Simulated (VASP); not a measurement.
All values below come from PBEsol GGA with spin-orbit coupling, VASP's PBE PAW potentials (set 64) (plane waves; VASP).

VASP ran on this input.

INCAR:
```
SYSTEM  =  CdI2
PREC  =  Accurate; ENCUT  =  400; LREAL  =  .False.
LASPH  =  .True.
EDIFF  =  1E-6; NELM  =  100; ALGO  =  Normal
LMAXMIX  =  4
ISMEAR  =  0; SIGMA  =  0.05
GGA  =  PS; GGA_COMPAT  =  .False.
MAGMOM  =  0 0 0 0 0 0 0 0 0
LSORBIT  =  .True.
LWAVE  =  .False.; LCHARG  =  .False.
```

File POSCAR:
```
CdI2
4.2162740
  0.4999999341  -0.8660253568   0.0000000000
  0.4999999341   0.8660253568   0.0000000000
  0.0000000000   0.0000000000   1.6281679079
Cd I
1 2
Cartesian
  0.0000000000   0.0000000000   0.0000000000
  0.4999999341   0.2886756963   0.4052587766
  0.4999999341  -0.2886756963   1.2229091314
```

**KPOINTS_OPT**
```
k-points along high-symmetry lines
5
Line-mode
Reciprocal
  0.000000   0.000000   0.000000 ! GAMMA
  0.500000  -0.000000   0.000000 ! M

  0.500000  -0.000000   0.000000 ! M
  0.333333   0.333333   0.000000 ! K

  0.333333   0.333333   0.000000 ! K
  0.000000   0.000000   0.000000 ! GAMMA

  0.000000   0.000000   0.000000 ! GAMMA
  0.000000   0.000000   0.500000 ! A

  0.000000   0.000000   0.500000 ! A
  0.500000  -0.000000   0.500000 ! L

  0.500000  -0.000000   0.500000 ! L
  0.333333   0.333333   0.500000 ! H

  0.333333   0.333333   0.500000 ! H
  0.000000   0.000000   0.500000 ! A

  0.500000  -0.000000   0.500000 ! L
  0.500000  -0.000000   0.000000 ! M

  0.333333   0.333333   0.500000 ! H
  0.333333   0.333333   0.000000 ! K
```

KPOINTS:
```
Automatic mesh
0
Gamma
 7 7 4
0 0 0
```

POTCAR, in this order: Cd I (PBE.64 set). Program: vasp_ncl.

The run wrote:

### OUTCAR
```
 ion  position               nearest neighbor table
   1  0.000  0.000  0.000-   2 2.97   3 2.97   3 2.97   2 2.97   3 2.97   2 2.97
   2  0.333  0.667  0.249-   1 2.97   1 2.97   1 2.97
   3  0.667  0.333  0.751-   1 2.97   1 2.97   1 2.97
  LATTYP: Found a hexagonal cell.
 ALAT       =     4.2162736897
 C/A-ratio  =     1.6281680278
 Subroutine PRICEL returns:
 Original cell was already a primitive cell.
 Subroutine GETGRP returns: Found 12 space group operations
The static configuration has the point symmetry D_3d.
The dynamic configuration has the point symmetry D_3d.
The overall configuration has the point symmetry D_3d.
 Subroutine INISYM returns: Found 12 space group operations
 Subroutine IBZKPT returns following result:
 Found     28 irreducible k-points:

 Following reciprocal coordinates:
            Coordinates               Weight
  0.000000  0.000000  0.000000      1.000000
  0.142857  0.000000  0.000000      6.000000
  0.285714  0.000000  0.000000      6.000000
  0.428571  0.000000  0.000000      6.000000
  0.142857  0.142857  0.000000      6.000000
  0.285714  0.142857  0.000000     12.000000
  0.428571  0.142857  0.000000      6.000000
  0.285714  0.285714  0.000000      6.000000
  0.000000  0.000000  0.250000      2.000000
  0.142857  0.000000  0.250000      6.000000
  0.000000  0.142857  0.250000      6.000000
  0.285714  0.000000  0.250000      6.000000
  0.000000  0.285714  0.250000      6.000000
  0.428571  0.000000  0.250000      6.000000
  0.000000  0.428571  0.250000      6.000000
  0.142857  0.142857  0.250000     12.000000
  0.285714  0.142857  0.250000     12.000000
 -0.142857  0.428571  0.250000     12.000000
  0.428571  0.142857  0.250000     12.000000
  0.285714  0.285714  0.250000     12.000000
  0.000000  0.000000  0.500000      1.000000
  0.142857  0.000000  0.500000      6.000000
  0.285714  0.000000  0.500000      6.000000
  0.428571  0.000000  0.500000      6.000000
  0.142857  0.142857  0.500000      6.000000
  0.285714  0.142857  0.500000     12.000000
  0.428571  0.142857  0.500000      6.000000
  0.285714  0.285714  0.500000      6.000000
   k-points           NKPTS =     28   k-points in BZ     NKDIM =     28   number of bands    NBANDS=     34
   number of dos      NEDOS =    301   number of ions     NIONS =      3
   total plane-waves  NPLWV =  37632
   dimension x,y,z NGX =    28 NGY =   28 NGZ =   48
   dimension x,y,z NGXF=    56 NGYF=   56 NGZF=   96
   ions per type =               1   2
   PREC   = accura    normal or accurate (medium, high low for compatibility)
   ISTART =      0    job   : 0-new  1-cont  2-samecut
   ICHARG =      2    charge: 1-file 2-atom 10-const
   ISPIN  =      1    spin polarized calculation?
   LNONCOLLINEAR =      T non collinear calculations
   LSORBIT =      T    spin-orbit coupling
   INIWAV =      1    electr: 0-lowe 1-rand  2-diag
   ENCUT  =  400.0 eV  29.40 Ry    5.42 a.u.   6.88  6.88 11.19*2*pi/ulx,y,z
   NELM   =    100;   NELMIN=  2; NELMDL= -5     # of ELM steps
   EDIFF  = 0.1E-05   stopping-criterion for ELM
   LREAL  =      F    real-space projection
   NLSPLINE    = F    spline interpolate recip. space projectors
   LMAXMIX     =    4 max onsite mixed and CHGCAR
   VOSKOWN=      0    Vosko Wilk Nusair interpolation
   EDIFFG = 0.1E-04   stopping-criterion for IOM
   NSW    =      0    number of steps for IOM
   NBLOCK =      1;   KBLOCK =      1    inner block; outer block
   IBRION =     -1    ionic relax: 0-MD 1-quasi-New 2-CG
   NFREE  =      0    steps in history (QN), initial steepest desc. (CG)
   ISIF   =      2    stress and relaxation
   ISYM   =      2    0-nonsym 1-usesym 2-fastsym
   TEIN   =    0.0    initial temperature
...
```

### OSZICAR
```
       N       E                     dE             d eps       ncg     rms          rms(c)
DAV:   1     0.150848646756E+03    0.15085E+03   -0.98625E+03  1904   0.107E+03
DAV:   2     0.306157899127E+01   -0.14779E+03   -0.14357E+03  2276   0.263E+02
DAV:   3    -0.682469871468E+01   -0.98863E+01   -0.98493E+01  2210   0.686E+01
DAV:   4    -0.700320957509E+01   -0.17851E+00   -0.17842E+00  2516   0.889E+00
DAV:   5    -0.700536322819E+01   -0.21537E-02   -0.21535E-02  2306   0.106E+00    0.831E+00
DAV:   6    -0.670225940884E+01    0.30310E+00   -0.58933E-01  2102   0.101E+01    0.637E+00
DAV:   7    -0.668069337478E+01    0.21566E-01   -0.19022E-01  2210   0.297E+00    0.344E+00
DAV:   8    -0.668000189739E+01    0.69148E-03   -0.14991E-02  2302   0.122E+00    0.946E-01
DAV:   9    -0.667857382796E+01    0.14281E-02   -0.28038E-03  2084   0.513E-01    0.302E-01
DAV:  10    -0.667852894608E+01    0.44882E-04   -0.90818E-04  2100   0.217E-01    0.121E-01
DAV:  11    -0.667854075680E+01   -0.11811E-04   -0.26821E-05  2488   0.371E-02    0.248E-02
DAV:  12    -0.667854325223E+01   -0.24954E-05   -0.39829E-06  2092   0.252E-02    0.169E-02
DAV:  13    -0.667854510997E+01   -0.18577E-05   -0.17950E-06  1842   0.118E-02    0.350E-03
DAV:  14    -0.667854498714E+01    0.12283E-06   -0.13204E-07  1102   0.276E-03
   1 F= -.66785450E+01 E0= -.66785450E+01  d E =-.352232E-14  mag=     0.0000     0.0000     0.0000
       N       E                     dE             ncg
       N       E                     dE             ncg
```

**OUTCAR**
```
------------------------ aborting loop because EDIFF is reached ----------------------------------------
  FORCE on cell =-STRESS in cart. coord.  units (eV):
  Direction    XX          YY          ZZ          XY          YZ          ZX
  --------------------------------------------------------------------------------------
  Total        0.0783207      0.0783208      0.0574190      0.0000000     -0.0000000      0.0000000
  in kB        1.1873293      1.1873294      0.8704624      0.0000000     -0.0000000      0.0000000
  external PRESSURE =       1.0817070 kB  Pullay stress =       0.0000000 kB
  volume of cell :      105.69
      direct lattice vectors                 reciprocal lattice vectors
     2.108136722 -3.651400195  0.000000000     0.237176268 -0.136933771  0.000000000
     2.108136722  3.651400195  0.000000000     0.237176268  0.136933771  0.000000000
     0.000000000  0.000000000  6.864802018     0.000000000  0.000000000  0.145670625
  FREE ENERGIE OF THE ION-ELECTRON SYSTEM (eV)
  ---------------------------------------------------
  free  energy   TOTEN  =        -6.6785449871 eV

  energy  without entropy=       -6.6785449871  energy(sigma->0) =       -6.67854499

 Ion:    1  E_soc:     -0.0566373

 Ion:    2  E_soc:     -0.2782621

 Ion:    3  E_soc:     -0.2782621
```
(Selected blocks of OUTCAR.)

### OUTCAR
```
 val. band max:        2.3803723034   @ k =   0.0000   0.0000   0.5000

 cond. band min:       4.3957712455   @ k =   0.0000   0.4286   0.2500


 Fermi energy:         2.6275230831

 k-point     1 :       0.0000    0.0000    0.0000
  band No.  band energies     occupation
      1     -10.1980      1.00000
      2     -10.1980      1.00000
      3      -9.4642      1.00000
      4      -9.4642      1.00000
      5      -5.8609      1.00000
      6      -5.8609      1.00000
      7      -5.8204      1.00000
      8      -5.8204      1.00000
      9      -5.2524      1.00000
     10      -5.2524      1.00000
     11      -5.1275      1.00000
     12      -5.1275      1.00000
     13      -5.0920      1.00000
     14      -5.0920      1.00000
     15      -1.8718      1.00000
     16      -1.8718      1.00000
     17       0.9994      1.00000
     18       0.9994      1.00000
     19       1.5301      1.00000
     20       1.5301      1.00000
     21       2.0818      1.00000
     22       2.0818      1.00000
     23       2.1806      1.00000
     24       2.1806      1.00000
     25       2.2261      1.00000
     26       2.2261      1.00000
     27       4.4674      0.00000
     28       4.4674      0.00000
     29       6.3536      0.00000
     30       6.3536      0.00000
     31       8.1807      0.00000
     32       8.1807      0.00000
     33       8.4287      0.00000
     34       8.4287      0.00000

 k-point     2 :       0.1429    0.0000    0.0000
  band No.  band energies     occupation
      1     -10.0935      1.00000
      2     -10.0935      1.00000
      3      -9.4478      1.00000
      4      -9.4478      1.00000
      5      -5.8441      1.00000
      6      -5.8441      1.00000
      7      -5.7958      1.00000
      8      -5.7958      1.00000
      9      -5.2243      1.00000
     10      -5.2243      1.00000
     11      -5.1191      1.00000
     12      -5.1191      1.00000
     13      -5.0831      1.00000
     14      -5.0831      1.00000
...
```

The path is coarsely sampled, so an indirect gap can come out somewhat too large. Without a dispersion term in the relaxation, distances and binding between the weakly bound layers, chains or molecules are unreliable, and so is what depends on them.

The compound is CdI2 in the 1T layered structure. It was relaxed first.
